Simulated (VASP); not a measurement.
Set up this calculation in VASP 6.6.1, as the native input.

```
Task                   : relaxation of cell and atoms
Functional             : PBE
Potentials or basis    : VASP PAW PBE potentials, release 64 (Cu, F)
Cutoff                 : 600 eV
k mesh                 : 10 × 10 × 10
Occupations            : fermi-dirac, width 0.02 eV
Spin                   : no spin polarisation
Dipole correction      : no
Further INCAR settings : ALGO = Normal; EDIFF = 1e-06; IBRION = 2; EDIFFG = -0.005; NSW = 80; ISIF = 3
```

The structure of CuF lies in POSCAR:

```
CuF
1.0
    2.2218332067      0.0000000000      0.0000000000
    0.0000000000      2.2218332067      0.0000000000
    0.0000000000      0.0000000000      2.2218332067
Cu F
1 1
Direct
    0.0000000000      0.0000000000      0.0000000000
    0.5000000000      0.5000000000      0.5000000000
```

The cell was built by a generator and needn't be a form met in nature.

These files were run (other wordings do the same):

INCAR

```
SYSTEM = CuF
  ALGO = Normal
  EDIFF = 1E-6
  EDIFFG = -0.005
  ENCUT = 600
  GGA = PE
  IBRION = 2
  ISIF = 3
  ISMEAR = -1
  LASPH = .TRUE.
  LCHARG = .FALSE.
  LREAL = .FALSE.
  LWAVE = .FALSE.
  NELM = 100
  NSW = 80
  PREC = Accurate
  SIGMA = 0.02
```

KPOINTS

```
k-points
0
G
  10 10 10
  0 0 0
```

Potentials or basis: VASP PAW PBE potentials, release 64 (Cu, F).

The run is started by

```console
$ cat potpaw_PBE.64/Cu/POTCAR potpaw_PBE.64/F/POTCAR > POTCAR
$ mpirun -np 1 vasp_std > vasp.out
```

Results of the run:

```yaml
Relaxed_volume: 10.03 Å³/atom
Relaxed_cell: a = 2.717 Å, b = 2.717 Å, c = 2.717 Å, α = 90.00°, β = 90.00°, γ = 90.00°
Space_group_after_relaxing_to_0.05_Å: Pm-3m (No. 221)
Energy_gained_by_relaxing: 2878.0 meV/atom
Ionic_steps: 9
Pressure_after_relaxing: 0.0 GPa
Band_gap_on_the_k_mesh: none (metal or under the smearing width)
```

Caveat: the volume moved by over 15 % at a fixed basis, so the end points are rough; the run has no spin polarisation; semilocal functionals often make such compounds metallic where correlation or magnetic order opens a gap, which also shifts bond lengths.

Run time: 66 s on 1 thread of Intel(R) Xeon(R) Platinum 8488C (Sapphire Rapids), with other jobs on the host, peak memory 0.13 GiB.
